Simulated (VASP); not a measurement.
# 1T-PbI2 monolayer and its bilayer, part 3 of 5

Aim: relax 1T-PbI2 monolayer, place its levels against the vacuum, then find how two sheets stack and bind.

VASP 6.6.1, plane waves and PAW; the level of theory is named at each step.

So far. Step 6 (The slab in a field, field 0.1): Energy at zero smearing: -9.27414 eV.

## 7. With spin-orbit coupling

This step: PBE with D3(BJ), spin-orbit coupling; plane waves and PAW (Pb, I) (VASP 6.6.1).

For heavy elements spin-orbit coupling shifts the highest filled levels.

File INCAR:

```
SYSTEM = PbI2
PREC = Normal
ENCUT = 350
EDIFF = 1E-06
NELM = 120
ISMEAR = 0
SIGMA = 0.03
LREAL = .FALSE.
ALGO = Fast
GGA = PE
IVDW = 12
LNONCOLLINEAR = .TRUE.
MAGMOM = 0 0 0 0 0 0 0 0 0
NBANDS = 30
GGA_COMPAT = .FALSE.
LASPH = .TRUE.
LSORBIT = .TRUE.
LWAVE = .FALSE.
LCHARG = .FALSE.
KPAR = 4
IDIPOL = 3
LDIPOL = .TRUE.
DIPOL = 0.5 0.5 0.5
```

File POSCAR:

```
PbI2
1.0
    4.5353167544      0.0000000000      0.0000000000
   -2.2676583772      3.9276995235      0.0000000000
    0.0000000000      0.0000000000     22.0000000000
Pb I
1 2
Direct
    0.0000000000      0.0000000000      0.5000000000
    0.3333333333      0.6666666667      0.4134121225
    0.6666666667      0.3333333333      0.5865878775
```

File KPOINTS:

```
Automatic mesh
0
Gamma
9 9 1
0 0 0
```

File KPOINTS_OPT:

```
Line mode
14
Line-mode
Reciprocal
  0.00000000   0.00000000   0.00000000 GAMMA
  0.50000000   0.00000000   0.00000000 M

  0.50000000   0.00000000   0.00000000 M
  0.33333333   0.33333333   0.00000000 K

  0.33333333   0.33333333   0.00000000 K
  0.00000000   0.00000000   0.00000000 GAMMA
```

PAW data sets: Pb and I (PBE family, release 64).

Started as:

```sh
mpirun -np 4 vasp_ncl
```

Log:

```text
[... set-up lines as in an earlier step ...]
 entering main loop
       N       E                     dE             d eps       ncg     rms          rms(c)
DAV:   1     0.116786391952E+03    0.11679E+03   -0.40468E+03   728   0.591E+02
DAV:   2     0.976518433141E+01   -0.10702E+03   -0.10281E+03  1142   0.123E+02
DAV:   3    -0.848232939378E+01   -0.18248E+02   -0.18127E+02   900   0.571E+01
DAV:   4    -0.921011120163E+01   -0.72778E+00   -0.72719E+00   936   0.146E+01
DAV:   5    -0.922251490007E+01   -0.12404E-01   -0.12403E-01   982   0.241E+00    0.965E+00
RMM:   6    -0.906716309137E+01    0.15535E+00   -0.19303E-01   807   0.172E+00    0.621E+00
RMM:   7    -0.906313112918E+01    0.40320E-02   -0.85868E-02   848   0.118E+00    0.384E+00
RMM:   8    -0.907326430400E+01   -0.10133E-01   -0.20057E-02   918   0.669E-01    0.412E-01
RMM:   9    -0.906762002453E+01    0.56443E-02   -0.81268E-03   836   0.404E-01    0.263E-01
RMM:  10    -0.906773621308E+01   -0.11619E-03   -0.11676E-03   847   0.175E-01    0.135E-01
RMM:  11    -0.906773638083E+01   -0.16775E-06   -0.24355E-04   884   0.917E-02    0.409E-02
RMM:  12    -0.906774613179E+01   -0.97510E-05   -0.36447E-05   979   0.375E-02    0.203E-02
RMM:  13    -0.906775213152E+01   -0.59997E-05   -0.61843E-06   950   0.163E-02    0.192E-02
RMM:  14    -0.906776879446E+01   -0.16663E-04   -0.26771E-06   840   0.892E-03    0.188E-02
RMM:  15    -0.906778922262E+01   -0.20428E-04   -0.39475E-06   891   0.111E-02    0.113E-02
RMM:  16    -0.906778693959E+01    0.22830E-05   -0.59143E-07   624   0.414E-03    0.233E-03
RMM:  17    -0.906779012714E+01   -0.31875E-05   -0.37256E-07   580   0.295E-03    0.447E-03
RMM:  18    -0.906780780649E+01   -0.17679E-04   -0.36345E-07   708   0.304E-03    0.321E-03
RMM:  19    -0.906781988453E+01   -0.12078E-04   -0.14008E-07   624   0.145E-03    0.434E-03
RMM:  20    -0.906782208945E+01   -0.22049E-05   -0.33003E-08   460   0.105E-03    0.202E-03
RMM:  21    -0.906782401701E+01   -0.19276E-05   -0.84196E-08   533   0.127E-03    0.391E-04
RMM:  22    -0.906782518862E+01   -0.11716E-05   -0.10189E-08   412   0.795E-04    0.665E-04
RMM:  23    -0.906782532605E+01   -0.13744E-06    0.00000E+00   338   0.703E-04
   1 F= -.97238805E+01 E0= -.97238805E+01  d E =-.152592E-13  mag=     0.0000     0.0000    -0.0000
 Start KPOINTS_OPT (optional k-point list driver)
k-point batch [1-12\42]
       N       E                     dE             ncg
DAV:   1    -0.179870489875E+03   -0.18175E+04      720
DAV:   2    -0.142521389031E+04   -0.12453E+04     1110
DAV:   3    -0.164803980801E+04   -0.22283E+03      936
DAV:   4    -0.165677462483E+04   -0.87348E+01      938
DAV:   5    -0.165689425480E+04   -0.11963E+00      986
DAV:   6    -0.165689674602E+04   -0.24912E-02      932
DAV:   7    -0.165689682235E+04   -0.76331E-04      986
DAV:   8    -0.165689682571E+04   -0.33618E-05      758
DAV:   9    -0.165689682590E+04   -0.18215E-06      522
[...]
k-point batch [37-42\42]
       N       E                     dE             ncg
DAV:   1     0.167764206305E+04   -0.33530E+03      384
DAV:   2     0.108685465961E+04   -0.59079E+03      554
DAV:   3     0.984535500255E+03   -0.10232E+03      464
DAV:   4     0.980978521132E+03   -0.35570E+01      460
DAV:   5     0.980915673093E+03   -0.62848E-01      488
DAV:   6     0.980914436948E+03   -0.12361E-02      454
DAV:   7     0.980914397671E+03   -0.39277E-04      494
DAV:   8     0.980914396041E+03   -0.16296E-05      388
DAV:   9     0.980914395952E+03   -0.89130E-07      270
```

Elapsed: 1.9 min, on 4 MPI ranks of Intel Xeon 6975P-C (Granite Rapids), shared host; peak memory 2.6 GiB; 6.8 min of CPU time.

From OUTCAR (step 7):

```text
   k-points           NKPTS =     12   k-points in BZ     NKDIM =     12   number of bands    NBANDS=     30

   NELECT =      18.0000    total number of electrons

 dipolmoment           0.000000      0.000000     -0.000000 electrons x Angstroem

 E-fermi :  -3.4149

 k-point     1 :       0.0000    0.0000    0.0000
  band No.  band energies     occupation
    ...
     14      -4.0849      1.00000
     15      -3.8956      1.00000
     16      -3.8956      1.00000
     17      -3.8116      1.00000
     18      -3.8116      1.00000
     19      -1.6109      0.00000
     20      -1.6109      0.00000
     21      -0.2759      0.00000
     22      -0.2759      0.00000
     23       0.3972      0.00000
    ...

 Edisp (eV)   -0.65606

  Total       0.02480     0.02480     0.10196     0.00000     0.00000     0.00000
  in kB       0.10141     0.10141     0.41685     0.00000     0.00000     0.00000
  external pressure =        0.21 kB  Pullay stress =        0.00 kB

 POSITION                                       TOTAL-FORCE (eV/Angst)
 -----------------------------------------------------------------------------------
      0.00000      0.00000     11.00000        -0.000000      0.000000     -0.000000
     -0.00000      2.61847      9.09507        -0.000000     -0.000000     -0.031718
      2.26766      1.30923     12.90493         0.000000      0.000000      0.031718
 -----------------------------------------------------------------------------------
    total drift:                                0.000000     -0.000000     -0.000000

  FREE ENERGIE OF THE ION-ELECTRON SYSTEM (eV)
  ---------------------------------------------------
  free  energy   TOTEN  =        -9.7238805235 eV

  energy  without entropy=       -9.7238805235  energy(sigma->0) =       -9.72388052

 vacuum level on the upper side and lower side of the slab         2.519         2.519

 Spin-Orbit-Coupling matrix elements
 Ion:    1  E_soc:     -0.3766423
 Ion:    2  E_soc:     -0.2801319
 Ion:    3  E_soc:     -0.2801319

[... 7 parts as in an earlier step ...]

[... 8 further parts left out ...]
```

LASPH is switched on together with spin-orbit coupling, so the change from the scalar run holds both. VASP adds spin-orbit coupling inside the spheres on scalar-relativistic partial waves, which describe the 6p1/2 states imperfectly, so such gaps can be off by a tenth of an eV or more.

Numbers from this step:

```
electronic cycles                 : 23
free energy (TOTEN)               : -9.724 eV
Fermi energy                      : -3.415 eV
least gap on mesh and path        : 1.950 eV
least direct gap on mesh and path : 2.192 eV
dipole moment                     : 0, 0, 0 e·Å
```

On-site spin-orbit energy by atom:

| atom | on-site spin-orbit energy (eV) |
| --- | --- |
| Pb1 | -0.377 |
| I2 | -0.280 |
| I3 | -0.280 |

Electronic bands along the path, in eV, zero at the valence-band top; v1 is the highest filled band, c1 the lowest empty one:

| point | v4 | v3 | v2 | v1 | c1 | c2 | c3 | c4 |
| --- | --- | --- | --- | --- | --- | --- | --- | --- |
| Γ | -0.33 | -0.33 | -0.25 | -0.25 | 1.95 | 1.95 | 3.29 | 3.29 |
| 0.46 of the way | -0.58 | -0.58 | -0.08 | -0.08 | 2.59 | 2.59 | 3.77 | 3.77 |
| M | -0.67 | -0.67 | -0.48 | -0.48 | 2.83 | 2.83 | 3.93 | 3.93 |
| 0.46 of the way | -0.81 | -0.81 | -0.34 | -0.34 | 3.09 | 3.09 | 3.98 | 3.98 |
| K | -1.03 | -1.03 | -0.24 | -0.24 | 3.24 | 3.24 | 4.03 | 4.03 |
| 0.46 of the way | -0.75 | -0.75 | -0.10 | -0.10 | 2.90 | 2.90 | 3.90 | 3.90 |
| Γ | -0.33 | -0.33 | -0.25 | -0.25 | 1.95 | 1.95 | 3.29 | 3.29 |

## 8. A rigid stacking

This step: PBE with D3(BJ); plane waves and PAW (Pb, I) (VASP 6.6.1).

System of this step: bilayer of 1T-PbI2 monolayer. The cell holds 6 atoms: 2 Pb and 4 I. Its edges and angles: a = 4.535 Å, b = 4.535 Å, c = 27.720 Å, α = 90.0°, β = 90.0°, γ = 120.0°. upper sheet same orientation, shifted by (0.00, 0.00). Vacuum lies along c.

Two rigid sheets are set at a typed distance in several high-symmetry stackings, to find where to start. The upper sheet is shifted or turned in the plane and never flipped over.

File INCAR:

```
SYSTEM = PbI2
PREC = Normal
ENCUT = 350
EDIFF = 1E-05
NELM = 120
ISMEAR = 0
SIGMA = 0.03
LREAL = .FALSE.
ALGO = Fast
GGA = PE
IVDW = 12
NBANDS = 24
LORBIT = 11
LWAVE = .FALSE.
LCHARG = .FALSE.
KPAR = 4
IDIPOL = 3
LDIPOL = .TRUE.
DIPOL = 0.5 0.5 0.5
```

File POSCAR:

```
PbI2
1.0
    4.5353167544      0.0000000000      0.0000000000
   -2.2676583772      3.9276995235      0.0000000000
    0.0000000000      0.0000000000     27.7197332200
Pb I
2 4
Direct
    0.0000000000      0.0000000000      0.3753619600
    0.0000000000      0.0000000000      0.6246380400
    0.3333333300      0.6666666700      0.3066407600
    0.6666666700      0.3333333300      0.4440831600
    0.3333333300      0.6666666700      0.5559168400
    0.6666666700      0.3333333300      0.6933592400
```

KPOINTS is that of step 7.

Started as:

```sh
mpirun -np 4 vasp_std
```

Log:

```text
[banner, memory and clock lines left out]
running    4 mpi-ranks, on    1 nodes
 distrk:  each k-point on    1 cores,    4 groups
 distr:  one band on    1 cores,    1 groups

 POSCAR found type information on POSCAR PbI
 POSCAR found :  2 types and       6 ions
 LDA part: xc-table for (Slater+PW92), standard interpolation
 POSCAR, INCAR and KPOINTS ok, starting setup
 FFT: planning ... GRIDC
 FFT: planning ... GRID_SOFT
 FFT: planning ... GRID
 WAVECAR not read
 entering main loop
       N       E                     dE             d eps       ncg     rms          rms(c)
DAV:   1     0.224633213467E+03    0.22463E+03   -0.91570E+03   576   0.788E+02
DAV:   2     0.130760771904E+02   -0.21156E+03   -0.20721E+03   880   0.156E+02
DAV:   3    -0.165278949236E+02   -0.29604E+02   -0.29458E+02   744   0.657E+01
DAV:   4    -0.175418358150E+02   -0.10139E+01   -0.10121E+01   768   0.152E+01
DAV:   5    -0.175567048339E+02   -0.14869E-01   -0.14868E-01   744   0.230E+00    0.115E+01
RMM:   6    -0.171842875690E+02    0.37242E+00   -0.47373E-01   576   0.234E+00    0.738E+00
RMM:   7    -0.172138545292E+02   -0.29567E-01   -0.55041E-01   646   0.253E+00    0.162E+00
RMM:   8    -0.171780670876E+02    0.35787E-01   -0.98258E-02   578   0.123E+00    0.472E-01
RMM:   9    -0.171774903959E+02    0.57669E-03   -0.36988E-03   620   0.356E-01    0.342E-01
RMM:  10    -0.171775390575E+02   -0.48662E-04   -0.97090E-04   683   0.161E-01    0.476E-02
RMM:  11    -0.171775520222E+02   -0.12965E-04   -0.13160E-04   707   0.678E-02    0.553E-02
RMM:  12    -0.171776061549E+02   -0.54133E-04   -0.69974E-05   652   0.420E-02    0.579E-02
RMM:  13    -0.171775890163E+02    0.17139E-04   -0.34065E-05   485   0.260E-02    0.136E-02
RMM:  14    -0.171775904380E+02   -0.14217E-05   -0.46972E-06   343   0.129E-02
   1 F= -.18756063E+02 E0= -.18756063E+02  d E =-.179945E-15
```

Run time: 15 s. Hardware: 4 MPI ranks; peak memory 1.2 GiB; 50 s of CPU time.

OUTCAR, selected parts (step 8):

```text
   k-points           NKPTS =     12   k-points in BZ     NKDIM =     12   number of bands    NBANDS=     24

   ENCUT  =  350.0 eV  25.72 Ry    5.07 a.u.   6.92  6.92 42.28*2*pi/ulx,y,z

   NELECT =      36.0000    total number of electrons

 E-fermi :  -1.8828

 k-point     1 :       0.0000    0.0000    0.0000
  band No.  band energies     occupation
    ...
     14      -2.7407      2.00000
     15      -2.7210      2.00000
     16      -2.6429      2.00000
     17      -2.6429      2.00000
     18      -2.0443      2.00000
     19       0.3860      0.00000
     20       0.5472      0.00000
     21       1.2954      0.00000
     22       1.2954      0.00000
     23       1.4080      0.00000
    ...

 Edisp (eV)   -1.57847

  Total       0.05020     0.05020     0.02488    -0.00000     0.00000     0.00000
  in kB       0.16289     0.16289     0.08074    -0.00000     0.00000     0.00000
  external pressure =        0.14 kB  Pullay stress =        0.00 kB

 POSITION                                       TOTAL-FORCE (eV/Angst)
 -----------------------------------------------------------------------------------
      0.00000      0.00000     10.40493         0.000000      0.000000      0.014397
      0.00000      0.00000     17.31480         0.000000     -0.000000     -0.014397
     -0.00000      2.61847      8.50000         0.000000     -0.000000      0.004958
      2.26766      1.30923     12.30987         0.000000     -0.000000     -0.067807
     -0.00000      2.61847     15.40987         0.000000      0.000000      0.067807
      2.26766      1.30923     19.21973        -0.000000      0.000000     -0.004958
 -----------------------------------------------------------------------------------
    total drift:                               -0.000000     -0.000000      0.000000

  FREE ENERGIE OF THE ION-ELECTRON SYSTEM (eV)
  ---------------------------------------------------
  free  energy   TOTEN  =       -18.7560633873 eV

  energy  without entropy=      -18.7560633873  energy(sigma->0) =      -18.75606339

 vacuum level on the upper side and lower side of the slab         3.781         3.781

[... 2 parts as in an earlier step ...]

[... 14 further parts left out ...]
```

This step gave:

| Item | Value |
| --- | --- |
| electronic cycles | 14 |
| electrons | 36 |
| free energy (TOTEN) | -18.76 eV |
| Fermi energy | -1.883 eV |
| gap on the k-mesh | 2.430 eV |
| least direct gap on the k-mesh | 2.430 eV |

Force by atom:

| atom | x (eV/Å) | y (eV/Å) | z (eV/Å) | size |
| --- | --- | --- | --- | --- |
| Pb1 | 0.0000 | 0.0000 | 0.0144 | 0.0144 |
| Pb2 | 0.0000 | 0.0000 | -0.0144 | 0.0144 |
| I3 | 0.0000 | 0.0000 | 0.0050 | 0.0050 |
| I4 | 0.0000 | 0.0000 | -0.0678 | 0.0678 |
| I5 | 0.0000 | 0.0000 | 0.0678 | 0.0678 |
| I6 | 0.0000 | 0.0000 | -0.0050 | 0.0050 |

Energy at zero smearing: -18.75606 eV.

## 9. A rigid stacking

INCAR is that of step 8.

File POSCAR:

```
PbI2
1.0
    4.5353167544      0.0000000000      0.0000000000
   -2.2676583772      3.9276995235      0.0000000000
    0.0000000000      0.0000000000     27.7197332200
Pb I
2 4
Direct
    0.0000000000      0.0000000000      0.3753619600
    0.3333333300      0.6666666700      0.6246380400
    0.3333333300      0.6666666700      0.3066407600
    0.6666666700      0.3333333300      0.4440831600
    0.6666666700      0.3333333300      0.5559168400
    0.0000000000      1.0000000000      0.6933592400
```

KPOINTS is that of step 8.

Started as:

```sh
mpirun -np 4 vasp_std
```

Log:

```text
[... set-up lines as in an earlier step ...]
 entering main loop
       N       E                     dE             d eps       ncg     rms          rms(c)
DAV:   1     0.226107592710E+03    0.22611E+03   -0.91557E+03   576   0.787E+02
DAV:   2     0.133139006495E+02   -0.21279E+03   -0.20801E+03   896   0.156E+02
DAV:   3    -0.159436919514E+02   -0.29258E+02   -0.29122E+02   736   0.662E+01
DAV:   4    -0.169803703703E+02   -0.10367E+01   -0.10350E+01   816   0.154E+01
[...]
RMM:  11    -0.166478058648E+02   -0.86167E-05   -0.13762E-04   701   0.660E-02    0.516E-02
RMM:  12    -0.166478328214E+02   -0.26957E-04   -0.36206E-05   544   0.352E-02    0.164E-02
RMM:  13    -0.166478343657E+02   -0.15443E-05   -0.15004E-05   417   0.195E-02
   1 F= -.18211038E+02 E0= -.18211038E+02  d E =-.664387E-15
```

The job ended after 13 s (4 MPI ranks; peak memory 1.2 GiB).

Parts of OUTCAR (step 9):

```text
 Edisp (eV)   -1.56320

  Total      -0.28941    -0.28941     5.63179     0.00000     0.00000     0.00000
  in kB      -0.93904    -0.93904    18.27352     0.00000     0.00000     0.00000
  external pressure =        5.47 kB  Pullay stress =        0.00 kB

 POSITION                                       TOTAL-FORCE (eV/Angst)
 -----------------------------------------------------------------------------------
      0.00000      0.00000     10.40493        -0.000000      0.000000     -0.159570
     -0.00000      2.61847     17.31480         0.000000     -0.000000      0.159570
     -0.00000      2.61847      8.50000         0.000000     -0.000000      0.002998
      2.26766      1.30923     12.30987         0.000000     -0.000000     -1.478825
      2.26766      1.30923     15.40987        -0.000000     -0.000000      1.478825
      0.00000      0.00000     19.21973        -0.000000      0.000000     -0.002998
 -----------------------------------------------------------------------------------
    total drift:                               -0.000011      0.000006     -0.000003

  FREE ENERGIE OF THE ION-ELECTRON SYSTEM (eV)
  ---------------------------------------------------
  free  energy   TOTEN  =       -18.2110380010 eV

  energy  without entropy=      -18.2110380010  energy(sigma->0) =      -18.21103800

[... 2 parts as in an earlier step ...]

[... 1 further part left out ...]
[key lines of the parts left out:]
E-fermi :  -1.2425
```

Energy at zero smearing: -18.21104 eV.

## 10. A rigid stacking

INCAR is that of step 9.

File POSCAR:

```
PbI2
1.0
    4.5353167544      0.0000000000      0.0000000000
   -2.2676583772      3.9276995235      0.0000000000
    0.0000000000      0.0000000000     27.7197332200
Pb I
2 4
Direct
    0.0000000000      0.0000000000      0.3753619600
    0.6666666700      0.3333333300      0.6246380400
    0.3333333300      0.6666666700      0.3066407600
    0.6666666700      0.3333333300      0.4440831600
    1.0000000000      0.0000000000      0.5559168400
    0.3333333300      0.6666666700      0.6933592400
```

KPOINTS is that of step 9.

Started as:

```sh
mpirun -np 4 vasp_std
```

Log:

```text
[... set-up lines as in an earlier step ...]
 entering main loop
       N       E                     dE             d eps       ncg     rms          rms(c)
DAV:   1     0.225279329487E+03    0.22528E+03   -0.91466E+03   576   0.788E+02
DAV:   2     0.130941165722E+02   -0.21219E+03   -0.20707E+03   864   0.157E+02
DAV:   3    -0.164933925814E+02   -0.29588E+02   -0.29436E+02   744   0.660E+01
DAV:   4    -0.175337537839E+02   -0.10404E+01   -0.10390E+01   752   0.155E+01
[...]
RMM:  12    -0.171677272304E+02   -0.57881E-04   -0.79025E-05   660   0.442E-02    0.622E-02
RMM:  13    -0.171677065869E+02    0.20644E-04   -0.37333E-05   491   0.272E-02    0.135E-02
RMM:  14    -0.171677072353E+02   -0.64841E-06   -0.51821E-06   343   0.135E-02
   1 F= -.18745931E+02 E0= -.18745931E+02  d E =-.582917E-19
```

Wall time 16 s (4 MPI ranks); peak memory 1.2 GiB; 53 s of CPU time.

OUTCAR, selected parts (step 10):

```text
 Edisp (eV)   -1.57822

  Total       0.05056     0.05056     0.14864     0.00000    -0.00000     0.00000
  in kB       0.16405     0.16405     0.48230     0.00000    -0.00000     0.00000
  external pressure =        0.27 kB  Pullay stress =        0.00 kB

 POSITION                                       TOTAL-FORCE (eV/Angst)
 -----------------------------------------------------------------------------------
      0.00000      0.00000     10.40493         0.000000      0.000000      0.008031
      2.26766      1.30923     17.31480        -0.000000      0.000000     -0.008031
     -0.00000      2.61847      8.50000        -0.000000      0.000000      0.005572
      2.26766      1.30923     12.30987         0.000000      0.000000     -0.096592
      0.00000      0.00000     15.40987        -0.000000      0.000000      0.096592
     -0.00000      2.61847     19.21973         0.000000      0.000000     -0.005572
 -----------------------------------------------------------------------------------
    total drift:                                0.000010     -0.000006      0.000003

  FREE ENERGIE OF THE ION-ELECTRON SYSTEM (eV)
  ---------------------------------------------------
  free  energy   TOTEN  =       -18.7459313112 eV

  energy  without entropy=      -18.7459313112  energy(sigma->0) =      -18.74593131

[... 2 parts as in an earlier step ...]

[... 1 further part left out ...]
[key lines of the parts left out:]
E-fermi :  -1.8373
```

Energy at zero smearing: -18.74593 eV.

(Part 3 of 5 ends here.)

[Lines on the potential files, build, host, timing and source positions are cut from VASP's logs without a mark.]

[Logs are printed without paths, hosts, clocks, repeated set-up lines and the standing remarks that a program may print on its own settings, such as how far it seeks lower states.]

[Hosts, paths, dates, database ids (printed as entryN), source tags and the programs' standing remarks are cut or masked in the printed files.]

[Runs that stopped without an error message from VASP are left out.]

[In band tables of VASP the shares of atoms and orbitals are scaled to a sum of 1 inside the atoms' spheres.]
